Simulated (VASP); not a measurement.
All values below come from LDA (Ceperley-Alder, Perdew-Zunger), VASP's LDA PAW potentials (set 64) (plane waves; VASP 6.6.1). For the first row: Numerical set-up: 400 eV cut-off, 5×5×5 Γ-centred mesh, tetrahedra with Blöchl corrections, potentials Sr_sv In_d Te.

| system | energy (eV/atom) |
|---|---|
| In2SrTe4 (space group I4/m) | -3.9803 |
| Sr (fcc) | -1.8939 |
| In (bct) | -3.2172 |
| Te (trig) | -3.8022 |

The references are the elements' solids at the same level; no temperature or zero-point terms are added.   Spin-orbit coupling is left out.

Q: What is the formation energy per atom of In2SrTe4?

A: The references average (1×(-1.8939) + 2×(-3.2172) + 4×(-3.8022))/7 = -3.3624 eV, so the formation energy is -3.9803 − (-3.3624) = -0.618 eV/atom.
